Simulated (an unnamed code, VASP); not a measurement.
# ZnW (W-Zn-Zn-W stack, (100) layers) in two plane-wave programs

Aim: how closely do two programs agree when they are given the same cell, functional and k mesh? The cell is taken from a series of runs on this material, whose earlier steps may have relaxed, scaled, displaced or heated it; both programs get it as it stands.

Calculated with the unnamed code; plane waves, with VASP 6.6.1 beside it; PBE.

## Step 1: Starting point

The cell holds 4 atoms: 2 W and 2 Zn. Its edges and angles: a = 2.603 Å, b = 2.603 Å, c = 35.577 Å, α = 90.0°, β = 90.0°, γ = 90.0°. It derives from ZnW. Vacuum lies along c.

## Step 2: unnamed code: zone-centre phonons, PBE

The unnamed code runs on its PAW soft_1 files.

Second derivatives magnify differences that forces hide, and they need a tight electronic threshold.

Contents of input.yaml:

```yaml
crystal:
  lattice:
    - [2.603164819, 0.0, 0.0]
    - [0.0, 2.603164819, 0.0]
    - [0.0, 0.0, 35.5773943932]
  atoms:
    - { symbol: W, position: [0.0, 0.0, 0.1483719764] }
    - { symbol: Zn, position: [0.5, 0.5, 0.2074623857] }
    - { symbol: Zn, position: [0.0, 0.0, 0.2672407309] }
    - { symbol: W, position: [0.5, 0.5, 0.3263311402] }
  periodic: [true, true, false]
kpoints:
  mp_grid: { grid: [6, 6, 1] }
hamiltonian:
  xc: pbe
  pseudopotentials: { kind: paw, paw: { folder: soft_1 } }
scf:
  occupations: { method: methfessel_paxton, width: 0.2 }
output:
  eigenvalues: true
phonons:
  method: dfpt
  qmesh: [2, 2, 1]
  temperatures: { t_max: 1000, t_step: 50 }
  qpath:
    path: [[0.0, 0.0, 0.0], [0.0, 0.5, 0.0], [0.5, 0.5, 0.0], [0.0, 0.0, 0.0]]
    npoints: 10
  electrical_resistivity:
    mesh: [12, 12, 1]
    temperatures: [20.0, 50.0, 77.0, 100.0, 150.0, 200.0, 300.0, 400.0, 600.0, 800.0]
  superconductivity: { mesh: [12, 12, 1], eliashberg_equations: false }
  electron_occupations: "off"
```

Launch:

```sh
$ dft run input.yaml --threads 4 --pin off --max-ram 12288MiB --backend cpu --events-out ev --progress --plain --runs-dir out
```

Numbers of over 12 decimals in the logs are rounded to 6 here.

Log:

```text
Warning: crystal.symmetry: narrowed to the stabiliser of the run's FFT grids — unitary ops 16 → 8. A phonons.method: dfpt run fills in the rows of the dynamical matrix that it does not solve by its symmetry operations, which is exact only for operations that map its FFT grids onto themselves: filled in by any other, the frequencies could depend on the order in which like atoms are typed, or, by more than the grids' own error, on where the crystal sits among the grids' points. Excluded: 8 operations. The run can therefore solve more perturbations, solve them on more k-points, or both, and cost more. [rest of the remark cut]
Engine: dft, aarch64-unknown-linux-gnu
Pseudopotentials: kind: paw
Pseudopotential: W, paw, valence charge 14, recommended cutoff 420 eV (normal), soft_1/W.paw
Pseudopotential: Zn, paw, valence charge 12, recommended cutoff 420 eV (normal), soft_1/Zn.paw
Functional definition: PBE
  parameter kappa = 0.804
  parameter beta = 0.066725
  exchange = pbe_x(kappa = kappa, mu = beta*pi^2/3)
  correlation = pbe_c(beta = beta)
Crystal: 4 atoms, lattice volume = 241.089 Å³
Basis set: ecut = 420 eV, 4747 PW (Γ), exchange–correlation on 36×36×480 points (8 copies of the dense FFT grid, shifted against one another)
Bands: 32, of which v1, the nominal top of the filled ones, is band 26 counted from 1 (25 counted from 0)
Symmetry: 16 space group operations
k-points: 10 of 36 (irreducible under 8 space group operations)
Non-local potential: W, projectors of the file, l = 0: 3, l = 1: 2, l = 2: 2, l = 3: 1
Non-local potential: Zn, projectors of the file, l = 0: 2, l = 1: 2, l = 2: 3, l = 3: 1
PAW form: soft (Blöchl's): semilocal exchange-correlation on the pseudo side does not see the compensation charge
PAW one-centre angular grid: W, 590 points (default); XC on 64 Gauss nodes
PAW one-centre angular grid: Zn, 590 points (default); XC on 64 Gauss nodes
Initial density: superposition of atomic densities (neutral atoms: chi_scale 0, normalization atom)
Initial wavefunctions: pseudopotential atomic-orbital guess
Functional: x = pbe(κ = 0.804, μ = 0.219515), c = pbe(β = 0.066725)
SCF iter   1: F=—  HF=-27408.253460 eV  |F-HF|=—  |Δ(HF+E_count)|=         —  Δρ=4.25e-2  dr2=1.06e1  ethr=3.10e-3  ⟨swp⟩=16.0  Hψ=2751  notcnv=0
preconditioner: auto → LDOS  [insulator: Δε(μ)=0.418 eV  Ē_g=6.458 eV  σ=0.200 eV  W_gap=0.79  n_scr=22 (ndim 8)  ℏωp=14.3 eV  f_vac=0.691  D(μ)=1.56/eV (n_scr^D=12)  ε∞_Penn≈5.9  β→1.0]
SCF iter   2: F=—  HF=-27407.693018 eV  |F-HF|=—  |Δ(HF+E_count)|=   5.60e-1  S|Δr|=    0.00e0  Δρ=4.53e-2  dr2=4.50e0  ethr=3.10e-3  ⟨swp⟩=5.3  Hψ=1039  notcnv=0  defer=8
SCF iter   3: F=—  HF=-27406.358039 eV  |F-HF|=—  |Δ(HF+E_count)|=    1.33e0  S|Δr|=    0.00e0  Δρ=1.11e-2  dr2=2.52e-1  ethr=3.10e-3  ⟨swp⟩=3.6  Hψ=847  notcnv=0  defer=13
[...]
--- Phonons (Γ-DFPT): 8 representative perturbations + reference (Σ response iterations 40) ---
  ASR residual: 4.222e-5 → 0.000e0 eV/Å²; symmetrization residual: 1.927e-7 eV/Å²
  The last average, over the group as it would stand without the narrowing to the FFT grids, took up to 1.021e-7 eV/Å² of the zone centre's force constants
  ASR residual per site (eV/Å²): 2.08e-5 4.21e-5 4.22e-5 2.06e-5
  Γ frequencies (cm⁻¹): 0.00 0.00 0.00 33.85 33.85 60.44 98.43 98.43 107.28 107.28 179.17 205.62
--- Phonons (arbitrary-q DFPT): 3 irreducible q on the 2×2×1 mesh ---
  q = [0.0000, 0.0000, 0.0000] (star 1, of the zone-centre solve; hermiticity 5.27e-8, symmetrization 3.87e-12, taken by the last average 1.39e-8): -0.00 -0.00 0.00 33.85 33.85 60.44 98.43 98.43 107.28 107.28 179.17 205.62
  q = [0.0000, -0.5000, 0.0000] (star 2, 12 solved perturbations on 16 of 36 k-point pairs; hermiticity 2.00e-8, symmetrization 4.51e-11, taken by the last average 4.79e-9): 31.94 31.94 92.12 92.12 142.31 142.31 148.80 148.80 195.90 195.90 223.78 223.78
  q = [-0.5000, -0.5000, 0.0000] (star 1, 8 solved perturbations in 104 linear systems a pass and spin channel, the states on 16 of 36 k-point pairs; hermiticity 2.54e-8, symmetrization 2.91e-11, taken by the last average 5.38e-9): 154.83 154.83 182.37 182.37 184.46 184.46 187.41 187.41 205.37 205.37 208.82 208.82
  sum rule: each row above includes the acoustic sum rule's correction from the zone centre's row sums; it moved no ω² by more than (0.42 cm⁻¹)²
  mesh force constants: q→R imaginary residual 6.26e-18; ASR residual 4.222e-5 → 0.000e0 eV/Å²; symmetrization residual 7.105e-15 eV/Å²
  interpolated dispersion: 31 rows × 12 modes
  density of states and harmonic sums: on the 24×24×1 q-mesh, interpolated from the force constants of a 2×2×1 supercell (no non-analytic term)
  largest difference from the sums on the solved wave vectors: F 5.24e-2 eV, S 1.17e-4 and C_V 6.42e-5 eV/K
  zero-point energy: 0.107229 eV/cell   skipped modes (ω ≤ 0): 3   left out of the sums: 4.34e-4 of the cell's modes: C_V's classical limit lies that fraction below 3 k_B per atom; for a crystal, a wire or a layer, F and S can be off by more, and a phonons.interpolated_qmesh denser along its periods is the remedy for the sampling
--- Electrical resistivity: potentials and phonons of a 2×2×1 supercell ---
  scattering by harmonic phonons alone, with no dipole-dipole term; scattering by other electrons, impurities, surfaces and spin disorder is left out, and so is spin–orbit coupling
[...]
mesh   spin    states/(eV spin)  plasma energy (eV)         λ      λ_tr    ħω_log (meV)
        12×12×1                     1.0192              3.6035    0.4881    0.4899           8.409
          6×6×1                     0.8672              2.6810    0.2808    0.3351           9.293
          3×3×1                     0.9599              3.2550    0.5876    0.8923           5.044
  resistivity on the deck's mesh, µΩ·cm:
     T (K)       trace/2  mesh converged            xx            yy            zz    lowest order   relaxation time
     20.00     3.6542e-1              no     3.6542e-1     3.6542e-1      0.0000e0       7.1421e-1         6.0386e-1
     50.00      2.5987e0              no      2.5987e0      2.5987e0      0.0000e0        3.8741e0          3.5115e0
     77.00      6.3919e0              no      6.3919e0      6.3919e0      0.0000e0        8.1451e0          7.6576e0
    100.00      1.0107e1              no      1.0107e1      1.0107e1      0.0000e0        1.2066e1          1.1535e1
    150.00      1.8141e1              no      1.8141e1      1.8141e1      0.0000e0        2.0622e1          1.9924e1
    200.00      2.5897e1              no      2.5897e1      2.5897e1      0.0000e0        2.9102e1          2.8108e1
    300.00      4.1062e1              no      4.1062e1      4.1062e1      0.0000e0        4.6067e1          4.4184e1
    400.00      5.6027e1              no      5.6027e1      5.6027e1      0.0000e0        6.3116e1          6.0038e1
    600.00      8.5663e1              no      8.5663e1      8.5663e1      0.0000e0        9.7498e1          9.1296e1
    800.00      1.1506e2              no      1.1506e2      1.1506e2      0.0000e0        1.3229e2          1.2231e2
  sheet resistance at 20 K: 1.027 Ω
  mean free path at 20 K (of a tensor half of its trace): 1006 nm by what each carries, 721 by the Fermi surface alone
  Hall coefficient in a weak field at 20 K (along the normal): 1.636e-10 m³/C (how far it moves between the two finest meshes is not known); by each state's relaxation time: -4.157e-10 m³/C; by a constant relaxation time: 4.766e-10 m³/C
  sheet resistance at 50 K: 7.304 Ω
  mean free path at 50 K (of a tensor half of its trace): 136 nm by what each carries, 101 by the Fermi surface alone
  Hall coefficient in a weak field at 50 K (along the normal): 2.243e-10 m³/C (how far it moves between the two finest meshes is not known); by each state's relaxation time: -3.122e-10 m³/C; by a constant relaxation time: 4.796e-10 m³/C
  sheet resistance at 77 K: 17.97 Ω
  mean free path at 77 K (of a tensor half of its trace): 52.8 nm by what each carries, 41.2 by the Fermi surface alone
  Hall coefficient in a weak field at 77 K (along the normal): 2.846e-10 m³/C (how far it moves between the two finest meshes is not known); by each state's relaxation time: -1.885e-10 m³/C; by a constant relaxation time: 4.817e-10 m³/C
  sheet resistance at 100 K: 28.41 Ω
  mean free path at 100 K (of a tensor half of its trace): 32.2 nm by what each carries, 26.1 by the Fermi surface alone
  Hall coefficient in a weak field at 100 K (along the normal): 3.052e-10 m³/C (how far it moves between the two finest meshes is not known); by each state's relaxation time: -1.297e-10 m³/C; by a constant relaxation time: 4.831e-10 m³/C
  sheet resistance at 150 K: 50.99 Ω
  mean free path at 150 K (of a tensor half of its trace): 17.3 nm by what each carries, 14.5 by the Fermi surface alone
  Hall coefficient in a weak field at 150 K (along the normal): 3.250e-10 m³/C (how far it moves between the two finest meshes is not known); by each state's relaxation time: -7.213e-11 m³/C; by a constant relaxation time: 4.852e-10 m³/C
  sheet resistance at 200 K: 72.79 Ω
  mean free path at 200 K (of a tensor half of its trace): 12.0 nm by what each carries, 10.2 by the Fermi surface alone
  Hall coefficient in a weak field at 200 K (along the normal): 3.364e-10 m³/C (how far it moves between the two finest meshes is not known); by each state's relaxation time: -4.873e-11 m³/C; by a constant relaxation time: 4.867e-10 m³/C
  sheet resistance at 300 K: 115.4 Ω
  mean free path at 300 K (of a tensor half of its trace): 7.54 nm by what each carries, 6.41 by the Fermi surface alone
  Hall coefficient in a weak field at 300 K (along the normal): 3.512e-10 m³/C (how far it moves between the two finest meshes is not known); by each state's relaxation time: -2.657e-11 m³/C; by a constant relaxation time: 4.873e-10 m³/C
  sheet resistance at 400 K: 157.5 Ω
  mean free path at 400 K (of a tensor half of its trace): 5.50 nm by what each carries, 4.70 by the Fermi surface alone
  Hall coefficient in a weak field at 400 K (along the normal): 3.593e-10 m³/C (how far it moves between the two finest meshes is not known); by each state's relaxation time: -1.370e-11 m³/C; by a constant relaxation time: 4.839e-10 m³/C
  sheet resistance at 600 K: 240.8 Ω
  mean free path at 600 K (of a tensor half of its trace): 3.56 nm by what each carries, 3.07 by the Fermi surface alone
  Hall coefficient in a weak field at 600 K (along the normal): 3.633e-10 m³/C (how far it moves between the two finest meshes is not known); by each state's relaxation time: 3.502e-12 m³/C; by a constant relaxation time: 4.671e-10 m³/C
  sheet resistance at 800 K: 323.4 Ω
  mean free path at 800 K (of a tensor half of its trace): 2.62 nm by what each carries, 2.29 by the Fermi surface alone
  Hall coefficient in a weak field at 800 K (along the normal): 3.561e-10 m³/C (how far it moves between the two finest meshes is not known); by each state's relaxation time: 1.449e-11 m³/C; by a constant relaxation time: 4.417e-10 m³/C
  the resistivity times a path that all electrons share, by the Fermi surface of the deck's mesh alone (half of the trace): 2.633e-15 Ω·m²
  not converged in the mesh (λ; λ_tr; the resistivity at 20 K by 12.12 %; the resistivity at 50 K by 18.26 %; the resistivity at 77 K by 16.50 %; the resistivity at 100 K by 14.65 %; the resistivity at 150 K by 12.39 %; the resistivity at 200 K by 11.08 %; the resistivity at 300 K by 9.31 %; the resistivity at 400 K by 8.39 %; the resistivity at 600 K by 7.94 %; the resistivity at 800 K by 8.21 %): between neighbouri [...]
  vibrations of 4 cells: unjudged by the run; compare a larger repeat
  the changes of the potential over all sites missed a rigid shift's by 0.35 % (the site terms' by 0.04 %)
  between the force constants' wavevectors the phonons are obtained by Fourier interpolation alone: phonons.electron_occupations is off
[the section on superconductivity is kept apart]
```

Run time: 2.7 min. Hardware: 4 threads of Arm Neoverse V1, shared host; peak memory 2 GiB.

(Part 1 of 2 ends here.)

[Lines on the potential files, build, host, timing and source positions are cut from VASP's logs without a mark.]

[Logs are printed without paths, hosts, clocks, repeated set-up lines and the standing remarks that a program may print on its own settings, such as how far it seeks lower states.]

[Hosts, paths, dates, database ids (printed as entryN), source tags and the programs' standing remarks are cut or masked in the printed files.]

[VASP runs that did not converge can be left out without a line of their own.]
